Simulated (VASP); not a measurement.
These are PBEsol GGA, VASP's PBE PAW potentials (set 64) (plane waves; VASP) values and carry that method's errors.

The input files of a VASP run:

INCAR:
```
SYSTEM = ZrTiSe4
PREC = Accurate
ENCUT = 300
EDIFF = 1E-6
NELM = 100
ALGO = Normal
LREAL = .FALSE.
LASPH = .TRUE.
ISMEAR = -1
SIGMA = 0.1
GGA = PS
LMAXMIX = 4
LWAVE = .FALSE.
LCHARG = .FALSE.
ISIF = 2
```

### POSCAR
```
ZrTiSe4
1
    5.9780000000     0.0000000000     0.0000000000
    0.0000000000     3.5956200000     0.0000000000
    0.0000000000     0.0000000000     6.0760000000
Se Ti Zr
4 1 1
Direct
  0.2500000000   0.0000000000   0.3300000000
  0.7500000000   0.0000000000   0.6700000000
  0.2500000000   0.5000000000   0.8300000000
  0.7500000000   0.5000000000   0.1700000000
  0.0000000000   0.0000000000   0.0000000000
  0.0000000000   0.5000000000   0.5000000000
```

File KPOINTS:
```
kpoints
0
Gamma
3 5 3
```

POTCAR, in this order: Se Ti_sv Zr_sv (PBE.64 set). Program: vasp_std.

At this cut-off the stress carries a Pulay error, which pulls relaxed volumes low.

### Question
Predict the energy per atom (σ→0), pressure, largest force, band gap (on the k-mesh).

### Answer

```json
{
  "energy per atom (σ→0)": "-6.604 eV/atom",
  "band gap (on the k-mesh)": "none (metal, semimetal or under 0.01 eV)",
  "pressure": "8.19 GPa",
  "largest_force": "1.834 eV/Å"
}
```

OSZICAR:
```
...
DAV:   8    -0.397737282375E+02    0.85047E+00   -0.31754E+00  1104   0.112E+01    0.342E+00
DAV:   9    -0.396631060530E+02    0.11062E+00   -0.92104E-01  1208   0.544E+00    0.128E+00
DAV:  10    -0.396575931719E+02    0.55129E-02   -0.59502E-02  1064   0.153E+00    0.463E-01
DAV:  11    -0.396576009977E+02   -0.78258E-05   -0.32795E-03  1132   0.358E-01    0.239E-01
DAV:  12    -0.396574351143E+02    0.16588E-03   -0.19092E-03  1176   0.296E-01    0.352E-02
DAV:  13    -0.396574299503E+02    0.51640E-05   -0.95965E-05  1180   0.685E-02    0.145E-02
DAV:  14    -0.396574305516E+02   -0.60128E-06   -0.73855E-06   892   0.148E-02
   1 F= -.39657431E+02 E0= -.39622036E+02  d E =-.707890E-01
```

The structure comes from a measured ZrTiSe4 entry of the Crystallography Open Database, whose conditions weren't checked. The cell was not relaxed at this level: it is the entry's cell with every lattice vector scaled by 0.98, so its volume is 5.9 % below the entry's. The k-mesh is coarse (spacing up to 0.35 per Å, 2π included), so the numbers may not be converged in it.
